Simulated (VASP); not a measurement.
Method: TPSS meta-GGA, VASP's PBE PAW potentials (set 64) (plane waves; VASP).

A VASP calculation is set up with these files.

**INCAR**
```
ALGO  =  Normal
EDIFF  =  1E-7
ENCUT  =  520
ISIF  =  2
ISMEAR  =  0
LASPH  =  .True.
LCHARG  =  .False.
LMAXMIX  =  4
LMIXTAU  =  .True.
LREAL  =  .False.
LWAVE  =  .False.
METAGGA  =  TPSS
NELM  =  100
PREC  =  Accurate
SIGMA  =  0.05
SYSTEM  =  Li2Se
```

**POSCAR**
```
Li2Se
1
    0.0000000000     3.0405150227     3.0405150227
    3.0405150227     0.0000000000     3.0405150227
    3.0405150227     3.0405150227     0.0000000000
Li Se
2 1
Direct
  0.2500000000   0.2500000000   0.2500000000
  0.7500000000   0.7500000000   0.7500000000
  1.0000000000   0.0000000000   1.0000000000
```

File KPOINTS:
```
K-points
0
G
  7 7 7
0 0 0
```

POTCAR, in this order: Li_sv Se (PBE.64 set). Program: vasp_std.

Output

OSZICAR:
```
       N       E                     dE             d eps       ncg     rms          rms(c)
DAV:   1     0.323812426802E+02    0.32381E+02   -0.57704E+03   400   0.119E+03
DAV:   2    -0.146726771971E+02   -0.47054E+02   -0.45461E+02   622   0.246E+02
DAV:   3    -0.227420113706E+02   -0.80693E+01   -0.80235E+01   712   0.815E+01
DAV:   4    -0.236752016774E+02   -0.93319E+00   -0.92868E+00   654   0.332E+01
DAV:   5    -0.237799622137E+02   -0.10476E+00   -0.10455E+00   750   0.835E+00    0.405E+00
DAV:   6    -0.198557743140E+02    0.39242E+01   -0.14696E+01   400   0.434E+01    0.158E+00
DAV:   7    -0.210725175008E+02   -0.12167E+01   -0.79540E+00   602   0.309E+01    0.292E+00
DAV:   8    -0.203685999986E+02    0.70392E+00   -0.29388E+00   598   0.146E+01    0.102E+00
DAV:   9    -0.224980292060E+02   -0.21294E+01   -0.28759E+00   762   0.113E+01    0.324E+00
DAV:  10    -0.212700825656E+02    0.12279E+01   -0.85593E+00   432   0.221E+01    0.938E-01
DAV:  11    -0.211149779978E+02    0.15510E+00   -0.49601E-01   476   0.830E+00    0.561E-01
DAV:  12    -0.208695717241E+02    0.24541E+00   -0.32297E-01   504   0.554E+00    0.103E+00
DAV:  13    -0.209633089877E+02   -0.93737E-01   -0.12831E-01   544   0.507E+00    0.104E+00
DAV:  14    -0.209300480464E+02    0.33261E-01   -0.20808E-02   414   0.196E+00    0.846E-01
DAV:  15    -0.209395465338E+02   -0.94985E-02   -0.28283E-02   612   0.176E+00    0.301E-01
DAV:  16    -0.209955164401E+02   -0.55970E-01   -0.44545E-02   544   0.292E+00    0.347E-01
DAV:  17    -0.209780700807E+02    0.17446E-01   -0.47368E-03   446   0.975E-01    0.343E-01
DAV:  18    -0.209971133389E+02   -0.19043E-01   -0.74488E-03   576   0.122E+00    0.374E-01
DAV:  19    -0.210040980250E+02   -0.69847E-02   -0.17411E-03   436   0.713E-01    0.281E-01
DAV:  20    -0.210171545390E+02   -0.13057E-01   -0.46835E-03   574   0.112E+00    0.256E-01
DAV:  21    -0.210128513224E+02    0.43032E-02   -0.19599E-03   422   0.451E-01    0.197E-01
DAV:  22    -0.210286572483E+02   -0.15806E-01   -0.10780E-02   434   0.182E+00    0.132E-01
DAV:  23    -0.210323500714E+02   -0.36928E-02   -0.59503E-03   408   0.149E+00    0.188E-02
DAV:  24    -0.210324181161E+02   -0.68045E-04   -0.53099E-04   516   0.181E-01    0.308E-02
DAV:  25    -0.210323803827E+02    0.37733E-04   -0.28709E-05   568   0.636E-02    0.355E-02
DAV:  26    -0.210321259528E+02    0.25443E-03   -0.40207E-04   424   0.217E-01    0.107E-02
DAV:  27    -0.210324373513E+02   -0.31140E-03   -0.44477E-04   404   0.336E-01    0.395E-03
DAV:  28    -0.210323080846E+02    0.12927E-03   -0.15794E-04   406   0.203E-01    0.601E-03
DAV:  29    -0.210323992383E+02   -0.91154E-04   -0.45900E-05   406   0.107E-01    0.544E-03
DAV:  30    -0.210324261200E+02   -0.26882E-04   -0.89472E-06   456   0.474E-02    0.445E-03
DAV:  31    -0.210324321632E+02   -0.60432E-05   -0.18248E-06   456   0.179E-02    0.489E-03
DAV:  32    -0.210324303370E+02    0.18262E-05   -0.16280E-06   418   0.130E-02    0.368E-03
DAV:  33    -0.210324385715E+02   -0.82345E-05   -0.42068E-06   408   0.354E-02    0.199E-03
DAV:  34    -0.210324391368E+02   -0.56529E-06   -0.30279E-07   690   0.701E-03    0.860E-04
DAV:  35    -0.210324392773E+02   -0.14053E-06   -0.60128E-08   312   0.421E-03    0.674E-04
DAV:  36    -0.210324391553E+02    0.12195E-06   -0.28164E-07   408   0.100E-02    0.201E-04
DAV:  37    -0.210324391860E+02   -0.30611E-07   -0.22385E-08   300   0.219E-03
   1 F= -.21032439E+02 E0= -.21032439E+02  d E =-.635102E-23
```

**OUTCAR**
```
------------------------ aborting loop because EDIFF is reached ----------------------------------------
  FORCE on cell =-STRESS in cart. coord.  units (eV):
  Direction    XX          YY          ZZ          XY          YZ          ZX
  --------------------------------------------------------------------------------------
  Total       -0.7245836     -0.7245836     -0.7245836     -0.0000000      0.0000000      0.0000000
  in kB      -20.6503607    -20.6503607    -20.6503607     -0.0000000      0.0000000      0.0000000
  external PRESSURE =     -20.6503607 kB  Pullay stress =       0.0000000 kB
  volume of cell :       56.22
      direct lattice vectors                 reciprocal lattice vectors
     0.000000000  3.040515023  3.040515023    -0.164445825  0.164445825  0.164445825
     3.040515023  0.000000000  3.040515023     0.164445825 -0.164445825  0.164445825
     3.040515023  3.040515023  0.000000000     0.164445825  0.164445825 -0.164445825
 POSITION                                       TOTAL-FORCE (eV/Angst)
 -----------------------------------------------------------------------------------
      1.52026      1.52026      1.52026         0.000000      0.000000     -0.000000
      4.56077      4.56077      4.56077         0.000000     -0.000000      0.000000
      0.00000      0.00000      0.00000        -0.000000      0.000000     -0.000000
 -----------------------------------------------------------------------------------
    total drift:                                0.000000     -0.000000      0.000000
  FREE ENERGIE OF THE ION-ELECTRON SYSTEM (eV)
  ---------------------------------------------------
  free  energy   TOTEN  =       -21.0324391860 eV

  energy  without entropy=      -21.0324391860  energy(sigma->0) =      -21.03243919
```
(Selected blocks of OUTCAR.)

**OUTCAR**
```
 val. band max:        0.6576366831   @ k =   0.0000   0.0000   0.0000

 cond. band min:       3.8603680614   @ k =   0.4286   0.4286   0.0000


 Fermi energy:         0.9934415791

 k-point     1 :       0.0000    0.0000    0.0000
  band No.  band energies     occupation
      1     -45.1694      2.00000
      2     -45.1499      2.00000
      3     -10.8198      2.00000
      4       0.6576      2.00000
      5       0.6576      2.00000
      6       0.6576      2.00000
      7       4.0346      0.00000
      8       6.5535      0.00000
      9       6.5535      0.00000
     10       6.5535      0.00000

 k-point     2 :       0.1429    0.0000    0.0000
  band No.  band energies     occupation
      1     -45.1690      2.00000
      2     -45.1523      2.00000
      3     -10.7578      2.00000
      4      -0.1238      2.00000
      5       0.5496      2.00000
      6       0.5496      2.00000
      7       4.6428      0.00000
      8       6.8277      0.00000
      9       6.8277      0.00000
     10       6.9624      0.00000

 k-point     3 :       0.2857    0.0000    0.0000
  band No.  band energies     occupation
      1     -45.1672      2.00000
      2     -45.1549      2.00000
      3     -10.6097      2.00000
      4      -1.3257      2.00000
      5       0.3358      2.00000
      6       0.3358      2.00000
      7       5.3955      0.00000
      8       7.0607      0.00000
      9       7.0607      0.00000
     10       7.8501      0.00000

 k-point     4 :       0.4286    0.0000    0.0000
  band No.  band energies     occupation
      1     -45.1629      2.00000
      2     -45.1587      2.00000
      3     -10.4805      2.00000
      4      -2.0702      2.00000
      5       0.1866      2.00000
      6       0.1866      2.00000
      7       5.8171      0.00000
      8       6.8725      0.00000
      9       6.8725      0.00000
     10       8.4053      0.00000

 k-point     5 :       0.1429    0.1429    0.0000
...
```

The compound is Li2Se in the antifluorite structure. This cell is one point of a volume scan, at 1.06 of the reference volume.
